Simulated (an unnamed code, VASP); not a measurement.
# Cross-check of WSeS (2H-WSSe 4 layers, 2H (AA')) between VASP and the unnamed code, part 2 of 2

Aim: how closely do two programs agree when they are given the same cell, functional and k mesh? Of the first pair: The structure shown is the start of the unnamed-code relaxation below; VASP solves that cell, so the two are compared at the walk's first step.

VASP 6.6.1 and the unnamed code.

So far: Starting point; the unnamed code: relaxation, PBE with D3(BJ).

**3. VASP: single point, PBE with D3(BJ), start cell, pair 1**

Level of this step: PBE with D3(BJ), no spin polarisation; plane waves and PAW (Se, W, S) (VASP).

The same cell, functional, mesh and smearing now go to VASP, with its own data sets.

Lines of VASP's logs that name or quote its potential files are left out.

INCAR reads:

```
SYSTEM = WSeS
PREC = Accurate
ENCUT = 520
EDIFF = 1E-06
NELM = 120
ISMEAR = -1
SIGMA = 0.05
LREAL = .FALSE.
ALGO = Normal
GGA = PE
IVDW = 12
NBANDS = 48
LASPH = .TRUE.
LORBIT = 11
LWAVE = .FALSE.
LCHARG = .FALSE.
ISIF = 2
LDIPOL = .TRUE.
IDIPOL = 3
DIPOL = 0.5 0.5 0.5
LVHAR = .TRUE.
GGA_COMPAT = .FALSE.
EFERMI = MIDGAP
NELMDL = -8
KPAR = 2
```

POSCAR reads:

```
WSeS
1.0
    3.2500000000      0.0000000000      0.0000000000
   -1.6250000000      2.8145830000      0.0000000000
    0.0000000000      0.0000000000     78.1692510000
Se W S
4 4 4
Direct
    0.3333332149      0.6666664298      0.3492421848
    0.0000000000      0.0000000000      0.4343755705
    0.3333332149      0.6666664298      0.5195089563
    0.0000000000      0.0000000000      0.6046423292
    0.0000000000      0.0000000000      0.3736855557
    0.3333332149      0.6666664298      0.4588189415
    0.0000000000      0.0000000000      0.5439523272
    0.3333332149      0.6666664298      0.6290857002
    0.3333332149      0.6666664298      0.3953576708
    0.0000000000      0.0000000000      0.4804910565
    0.3333332149      0.6666664298      0.5656244295
    0.0000000000      0.0000000000      0.6507578152
```

KPOINTS reads:

```
Automatic mesh
0
Gamma
12 12 1
0 0 0
```

Potentials, in the order of the species: Se, W and S (PBE family, release 64).

Command:

```bash
$ mpirun -np 2 vasp_std
```

Numbers of over 12 decimals in the logs are rounded to 6 here.

What it wrote:

```text
[banner, memory and clock lines left out]
running    2 mpi-ranks, on    1 nodes
 distrk:  each k-point on    1 cores,    2 groups
 distr:  one band on    1 cores,    1 groups

 POSCAR found type information on POSCAR SeW S
 POSCAR found :  3 types and      12 ions
 LDA part: xc-table for (Slater+PW92), standard interpolation
|                                                                             |
|           W    W    AA    RRRRR   N    N  II  N    N   GGGG   !!!           |
|           W    W   A  A   R    R  NN   N  II  NN   N  G    G  !!!           |
|           W    W  A    A  R    R  N N  N  II  N N  N  G       !!!           |
|           W WW W  AAAAAA  RRRRR   N  N N  II  N  N N  G  GGG   !            |
|           WW  WW  A    A  R   R   N   NN  II  N   NN  G    G                |
|           W    W  A    A  R    R  N    N  II  N    N   GGGG   !!!           |
|                                                                             |
|     One of the lattice vectors is very long (>50 A), but AMIN is rather     |
|     large. This can spoil convergence since charge sloshing might occur     |
|     along the long lattice vector. If problems with convergence are         |
|     observed, try to decrease AMIN to a smaller value (e.g. 0.01).          |
|     Note: This warning only applies if the self-consistency cycle is        |
|     used.                                                                   |
|                                                                             |

 POSCAR, INCAR and KPOINTS ok, starting setup
 FFT: planning ... GRIDC
 FFT: planning ... GRID_SOFT
 FFT: planning ... GRID
 WAVECAR not read
 entering main loop
       N       E                     dE             d eps       ncg     rms          rms(c)
DAV:   1     0.550437854752E+03    0.55044E+03   -0.24623E+04  1864   0.113E+03
DAV:   2    -0.821780591584E+01   -0.55866E+03   -0.53561E+03  2736   0.223E+02
DAV:   3    -0.912793587368E+02   -0.83062E+02   -0.82076E+02  2144   0.929E+01
DAV:   4    -0.945140318781E+02   -0.32347E+01   -0.32066E+01  2520   0.210E+01
DAV:   5    -0.946305554255E+02   -0.11652E+00   -0.11621E+00  2816   0.364E+00
DAV:   6    -0.946335388104E+02   -0.29834E-02   -0.29794E-02  2608   0.601E-01
DAV:   7    -0.946336775715E+02   -0.13876E-03   -0.13857E-03  2832   0.113E-01
DAV:   8    -0.946336852449E+02   -0.76734E-05   -0.76637E-05  2552   0.224E-02    0.390E+01
DAV:   9    -0.900901431289E+02    0.45435E+01   -0.30690E+01  2624   0.206E+01    0.169E+01
DAV:  10    -0.895792393465E+02    0.51090E+00   -0.18233E+01  2528   0.179E+01    0.118E+01
DAV:  11    -0.885900469905E+02    0.98919E+00   -0.28654E+00  2536   0.788E+00    0.198E+00
DAV:  12    -0.885723123417E+02    0.17735E-01   -0.52853E-01  2656   0.375E+00    0.117E+00
DAV:  13    -0.885800643741E+02   -0.77520E-02   -0.12479E-01  2376   0.211E+00    0.990E-01
DAV:  14    -0.886083549834E+02   -0.28291E-01   -0.53672E-02  2912   0.265E+00    0.982E-01
[...]
DAV:  38    -0.885704146437E+02    0.95761E-05   -0.11959E-06  1696   0.510E-03    0.138E-01
DAV:  39    -0.885705449896E+02   -0.13035E-03   -0.23148E-05  2856   0.651E-02    0.130E-01
DAV:  40    -0.885715323967E+02   -0.98741E-03   -0.23384E-04  2952   0.184E-01    0.121E-01
DAV:  41    -0.885709469399E+02    0.58546E-03   -0.10678E-04  2352   0.945E-02    0.969E-02
DAV:  42    -0.885708414339E+02    0.10551E-03   -0.22949E-05  2600   0.255E-02    0.936E-02
DAV:  43    -0.885707503196E+02    0.91114E-04   -0.35930E-06  2064   0.199E-02    0.909E-02
DAV:  44    -0.885707594823E+02   -0.91627E-05   -0.85236E-06  2040   0.108E-02    0.936E-02
DAV:  45    -0.885707603702E+02   -0.88793E-06   -0.12720E-07  1360   0.144E-03
   1 F= -.93223150E+02 E0= -.93219728E+02  d E =-.684441E-02
```

Hardware: 2 MPI ranks of Intel Xeon 6975P-C (Granite Rapids), shared host.

From OUTCAR (step 3):

```text
ion  position               nearest neighbor table
   1  0.333  0.667  0.349-   5 2.68   5 2.68   5 2.68
   2  0.000  0.000  0.434-   6 2.68   6 2.68   6 2.68
   3  0.333  0.667  0.520-   7 2.68   7 2.68   7 2.68
   4  0.000  0.000  0.605-   8 2.68   8 2.68   8 2.68
   5  0.000  0.000  0.374-   9 2.53   9 2.53   9 2.53   1 2.68   1 2.68   1 2.68
   6  0.333  0.667  0.459-  10 2.53  10 2.53  10 2.53   2 2.68   2 2.68   2 2.68
   7  0.000  0.000  0.544-  11 2.53  11 2.53  11 2.53   3 2.68   3 2.68   3 2.68
   8  0.333  0.667  0.629-  12 2.53  12 2.53  12 2.53   4 2.68   4 2.68   4 2.68
   9  0.333  0.667  0.395-   5 2.53   5 2.53   5 2.53
  10  0.000  0.000  0.480-   6 2.53   6 2.53   6 2.53
  11  0.333  0.667  0.566-   7 2.53   7 2.53   7 2.53
  12  0.000  0.000  0.651-   8 2.53   8 2.53   8 2.53

  LATTYP: Found a hexagonal cell.
 ALAT       =     3.2500000000
 C/A-ratio  =    24.0520772308

 Subroutine GETGRP returns: Found  6 space group operations
 (whereof  6 operations were pure point group operations)

The static configuration has the point symmetry C_3v.

 Found     19 irreducible k-points:

   k-points           NKPTS =     19   k-points in BZ     NKDIM =     19   number of bands    NBANDS=     48

   dimension x,y,z NGX =    24 NGY =   24 NGZ =  588
   dimension x,y,z NGXF=    48 NGYF=   48 NGZF= 1176

   ENCUT  =  520.0 eV  38.22 Ry    6.18 a.u.   6.04  6.04145.34*2*pi/ulx,y,z

   NELECT =      72.0000    total number of electrons

 k-points in reciprocal lattice and weights: Automatic mesh
   0.00000000  0.00000000  0.00000000       0.007
   0.08333333 -0.00000000  0.00000000       0.042
   0.16666667  0.00000000  0.00000000       0.042
   0.25000000  0.00000000  0.00000000       0.042
   0.33333333  0.00000000  0.00000000       0.042
   0.41666667  0.00000000  0.00000000       0.042
   0.50000000  0.00000000  0.00000000       0.021
   0.08333333  0.08333333  0.00000000       0.042
   0.16666667  0.08333333  0.00000000       0.083
[...]
0.33333333  0.25000000  0.00000000       0.083
   0.33333333  0.33333333  0.00000000       0.014

 dipolmoment           0.000000      0.000000      0.095428 electrons x Angstroem

 average (electrostatic) potential at core
       1 -60.6939       2 -60.2938       3 -59.9351       4 -59.5716       5 -48.5071
       6 -48.0946       7 -47.7346       8 -47.3717       9 -93.9323      10 -93.5343
      11 -93.1778      12 -92.7702

 E-fermi :  -1.3511

 k-point     1 :       0.0000    0.0000    0.0000
  band No.  band energies     occupation
    ...
     32      -2.3093      2.00000
     33      -2.0964      2.00000
     34      -1.9303      1.99998
     35      -1.9303      1.99998
     36      -1.7124      1.99855
     37       0.0836      0.00000
     38       0.0836      0.00000
     39       0.3580      0.00000
     40       0.3580      0.00000
     41       0.4903      0.00000
    ...

 k-point     2 :       0.0833   -0.0000    0.0000
  band No.  band energies     occupation
    ...
     32      -2.3761      2.00000
     33      -2.2104      2.00000
     34      -2.0630      2.00000
     35      -2.0167      2.00000
     36      -1.7724      1.99956
     37      -0.2186      0.00000
     38       0.0216      0.00000
     39       0.1092      0.00000
     40       0.2309      0.00000
     41       0.4180      0.00000
    ...

 k-point     3 :       0.1667    0.0000    0.0000
  band No.  band energies     occupation
    ...
     32      -2.6351      2.00000
     33      -2.5864      2.00000
     34      -2.2820      2.00000
     35      -2.2661      2.00000
     36      -1.9652      1.99999
     37      -0.8411      0.00007
     38      -0.3539      0.00000
     39      -0.1741      0.00000
     40      -0.0009      0.00000
     41       0.1249      0.00000
    ...

 Edisp (eV)   -4.65239

  Total     -16.55929   -16.55929   -39.66846    -0.00000     0.00000    -0.00000
  in kB     -37.10384   -37.10385   -88.88378    -0.00000     0.00000    -0.00000
  external pressure =      -54.36 kB  Pullay stress =        0.00 kB

  energy-cutoff  :      520.00
  volume of cell :      715.04
      direct lattice vectors                 reciprocal lattice vectors
     3.250000000  0.000000000  0.000000000     0.307692308  0.177646209  0.000000000
    -1.625000000  2.814583000  0.000000000     0.000000000  0.355292418  0.000000000
     0.000000000  0.000000000 78.169251000     0.000000000  0.000000000  0.012792754

 POSITION                                       TOTAL-FORCE (eV/Angst)
 -----------------------------------------------------------------------------------
      0.00000      1.87639     27.30000         0.000000     -0.000000      2.734208
      0.00000      0.00000     33.95481        -0.000000      0.000000      2.708624
      0.00000      1.87639     40.60963         0.000000     -0.000000      2.715889
      0.00000      0.00000     47.26444        -0.000000     -0.000000      2.702900
      0.00000      0.00000     29.21072        -0.000000     -0.000000     -0.119188
      0.00000      1.87639     35.86553        -0.000000     -0.000000     -0.133131
      0.00000      0.00000     42.52035        -0.000000      0.000000     -0.139830
      0.00000      1.87639     49.17516        -0.000000      0.000000     -0.169716
      0.00000      1.87639     30.90481         0.000000     -0.000000     -2.549061
      0.00000      0.00000     37.55963        -0.000000     -0.000000     -2.575274
      0.00000      1.87639     44.21444         0.000000     -0.000000     -2.578347
      0.00000      0.00000     50.86925        -0.000000     -0.000000     -2.597073
 -----------------------------------------------------------------------------------
    total drift:                               -0.000000      0.001223     -0.007662

  FREE ENERGIE OF THE ION-ELECTRON SYSTEM (eV)
  ---------------------------------------------------
  free  energy   TOTEN  =       -93.2231500985 eV

  energy  without entropy=      -93.2163056928  energy(sigma->0) =      -93.21972790

 vacuum level on the upper side and lower side of the slab         4.347         2.452

 total charge
# of ion       s       p       d       tot
------------------------------------------
    1        1.482   2.263   0.049   3.794
    2        1.486   2.255   0.051   3.791
    3        1.486   2.254   0.051   3.791
    4        1.486   2.254   0.051   3.790
    5        0.493   0.540   3.952   4.985
    6        0.494   0.540   3.947   4.981
    7        0.494   0.540   3.946   4.980
    8        0.494   0.541   3.936   4.972
    9        1.363   2.283   0.000   3.646
   10        1.363   2.284   0.000   3.646
   11        1.363   2.284   0.000   3.647
   12        1.363   2.282   0.000   3.644
--------------------------------------------------
tot         13.365  20.322  15.981  49.668

[... 3 further parts left out ...]
```

This run has no spin polarisation, so a moment on W, if there is one, isn't seen. The data set W keeps the semicore shell frozen, which is cheaper and a little less accurate.

**4. Differences**

Known differences besides the potentials themselves: the unnamed code cuts the interaction across the vacuum, VASP repeats the sheet with a dipole correction (LDIPOL); the data sets hold 144 valence electrons in the unnamed code (on its PAW soft_1 files) and 72 in VASP; the cutoff is 420 eV in the unnamed code and 520 eV in VASP. Total energies have different zeros and are not compared.

Forces on 8 of the 12 atoms, those with the largest forces and the largest differences (eV/Å; atoms numbered as in POSCAR):

```tsv
atom	unnamed code x, y, z	VASP x, y, z
Se1	0.000, 0.000, 2.685	0.000, 0.000, 2.734
Se2	0.000, 0.000, 2.651	0.000, 0.000, 2.709
Se3	0.000, 0.000, 2.654	0.000, 0.000, 2.716
Se4	0.000, 0.000, 2.642	0.000, 0.000, 2.703
S9	0.000, 0.000, -2.463	0.000, 0.000, -2.549
S10	0.000, 0.000, -2.486	0.000, 0.000, -2.575
S11	0.000, 0.000, -2.489	0.000, 0.000, -2.578
S12	0.000, 0.000, -2.513	0.000, 0.000, -2.597
```

The forces differ by 36 meV/Å r.m.s., which is 2.9 % of the r.m.s. force of 1.248 eV/Å (both taken over all components). VASP's last cycles still show a density residual of 9e-03, so its state may not be settled. Where the cell holds vacuum, a pressure given here is an average over it and none of the material.

**5. The unnamed code: relaxation, PBE with D3(BJ)**

This run makes the geometry at which the two programs are then compared.

The structure compared here is the end of the unnamed-code relaxation.

This is the run of step 2 again, met here at its other cell.

**6. VASP: single point, PBE with D3(BJ), relaxed cell, pair 2**

The same cell, functional, mesh and smearing now go to VASP, with its own data sets.

INCAR is that of step 3.

POSCAR reads:

```
WSeS
1.0
    3.2169075104      0.0000000000      0.0000000000
   -1.6084537552      2.7859236256      0.0000000000
    0.0000000000      0.0000000000     78.1692512295
Se W S
4 4 4
Direct
    0.3333333333      0.6666666667      0.3595968235
    0.0000000000      0.0000000000      0.4394103223
    0.3333333333      0.6666666667      0.5191306867
    0.0000000000      0.0000000000      0.5987926729
    0.0000000000      0.0000000000      0.3815998381
    0.3333333333      0.6666666667      0.4613871159
    0.0000000000      0.0000000000      0.5411072202
    0.3333333333      0.6666666667      0.6207710026
    0.3333333333      0.6666666667      0.4013237038
    0.0000000000      0.0000000000      0.4810973750
    0.3333333333      0.6666666667      0.5608128182
    0.0000000000      0.0000000000      0.6405129343
```

KPOINTS is that of step 3.

Command:

```bash
$ mpirun -np 2 vasp_std
```

What it wrote:

```text
[banner, memory and clock lines left out]
running    2 mpi-ranks, on    1 nodes
[...]
LDA part: xc-table for (Slater+PW92), standard interpolation
 [... a notice as in an earlier step ...]

 POSCAR, INCAR and KPOINTS ok, starting setup
[...]
entering main loop
       N       E                     dE             d eps       ncg     rms          rms(c)
DAV:   1     0.575185294460E+03    0.57519E+03   -0.25065E+04  1888   0.113E+03
DAV:   2    -0.102311497120E+02   -0.58542E+03   -0.56161E+03  2720   0.230E+02
DAV:   3    -0.924206436173E+02   -0.82189E+02   -0.81458E+02  2136   0.940E+01
DAV:   4    -0.952608272256E+02   -0.28402E+01   -0.28166E+01  2512   0.204E+01
[...]
DAV:  36    -0.904442053092E+02   -0.31442E-05   -0.55447E-07  1336   0.287E-03    0.149E-03
DAV:  37    -0.904442064936E+02   -0.11844E-05   -0.19249E-07  1200   0.216E-03    0.216E-03
DAV:  38    -0.904442072614E+02   -0.76780E-06   -0.71748E-08  1232   0.207E-03
   1 F= -.95501041E+02 E0= -.95499393E+02  d E =-.329559E-02
```

Parts of OUTCAR (step 6):

```text
 Edisp (eV)   -5.05683

  Total      -0.81519    -0.81519    -0.70169     0.00000     0.00000     0.00000
  in kB      -1.86434    -1.86434    -1.60477     0.00000     0.00000     0.00000
  external pressure =       -1.78 kB  Pullay stress =        0.00 kB

 POSITION                                       TOTAL-FORCE (eV/Angst)
 -----------------------------------------------------------------------------------
     -0.00000      1.85728     28.10941         0.000000     -0.000000      0.040359
      0.00000      0.00000     34.34838        -0.000000      0.000000      0.038641
     -0.00000      1.85728     40.58006        -0.000000     -0.000000      0.039590
      0.00000      0.00000     46.80717         0.000000      0.000000      0.038507
      0.00000      0.00000     29.82937         0.000000      0.000000      0.017558
     -0.00000      1.85728     36.06629         0.000000     -0.000000      0.017489
      0.00000      0.00000     42.29795         0.000000     -0.000000      0.016802
     -0.00000      1.85728     48.52520         0.000000     -0.000000      0.020691
     -0.00000      1.85728     31.37117         0.000000     -0.000000     -0.056916
      0.00000      0.00000     37.60702         0.000000     -0.000000     -0.056802
     -0.00000      1.85728     43.83832        -0.000000      0.000000     -0.058124
      0.00000      0.00000     50.06842         0.000000     -0.000000     -0.057795
 -----------------------------------------------------------------------------------
    total drift:                                0.000000     -0.000000     -0.000302

  FREE ENERGIE OF THE ION-ELECTRON SYSTEM (eV)
  ---------------------------------------------------
  free  energy   TOTEN  =       -95.5010411372 eV

  energy  without entropy=      -95.4977455485  energy(sigma->0) =      -95.49939334

[... 1 part as in an earlier step ...]

[... 2 further parts left out ...]
[key lines of the parts left out:]
E-fermi :  -1.0268
```

**7. Side by side**

What differs besides the data sets and the points named for the pairs above, as far as they apply: the data sets hold 144 valence electrons in the unnamed code (on its PAW soft_1 files) and 72 in VASP. Total energies have different zeros and are not compared.

Both answers:

```tsv
quantity	unnamed code	VASP	difference
gap on the k mesh (eV)	0.117	0.133	-0.015
```

Forces on 7 of the 12 atoms, those with the largest forces and the largest differences (eV/Å; atoms numbered as in POSCAR):

```tsv
atom	unnamed code x, y, z	VASP x, y, z
Se1	0.000, 0.000, -0.001	0.000, 0.000, 0.040
Se2	0.000, 0.000, -0.001	0.000, 0.000, 0.039
Se3	0.000, 0.000, 0.000	0.000, 0.000, 0.040
S9	0.000, 0.000, 0.003	0.000, 0.000, -0.057
S10	0.000, 0.000, 0.001	0.000, 0.000, -0.057
S11	0.000, 0.000, -0.001	0.000, 0.000, -0.058
S12	0.000, 0.000, 0.002	0.000, 0.000, -0.058
```

The forces differ by 24 meV/Å r.m.s., where the r.m.s. force is 0.001 eV/Å in the unnamed code and 0.024 eV/Å in VASP: the atoms lie near their places of rest in the unnamed code, so a percentage would say little (all taken over all components). A gap on the mesh is an upper bound, since the band edges may lie between its points; neither run holds spin-orbit coupling, which can move the band edges of a compound of W. Where the cell holds vacuum, a pressure given here is an average over it and none of the material.

**8. Summary of results**

* r.m.s. force difference (single point, PBE with D3(BJ), start cell, pair 1): 2.9 % of the r.m.s. force
* r.m.s. force difference (single point, PBE with D3(BJ), relaxed cell, pair 2): 24 meV/Å

The r.m.s. force difference is 24 meV/Å (single point, PBE with D3(BJ), relaxed cell, pair 2), beyond the 12 meV/Å picked in this series as the mark of a large difference. The data sets hold unlike numbers of valence electrons (144 in the unnamed code and 72 in VASP), so part of the differences may come from the potentials. What causes the difference of the single point, PBE with D3(BJ), relaxed cell, pair 2 pair stays open here. Such differences can come from data sets, numerical settings and the points named under the comparisons, not from the functional's error against experiment.

[Lines on the potential files, build, host, timing and source positions are cut from VASP's logs without a mark.]

[Logs are printed without paths, hosts, clocks, repeated set-up lines and the standing remarks that a program may print on its own settings, such as how far it seeks lower states.]

[Hosts, paths, dates, database ids (printed as entryN), source tags and the programs' standing remarks are cut or masked in the printed files.]

[VASP runs that did not converge can be left out without a line of their own.]
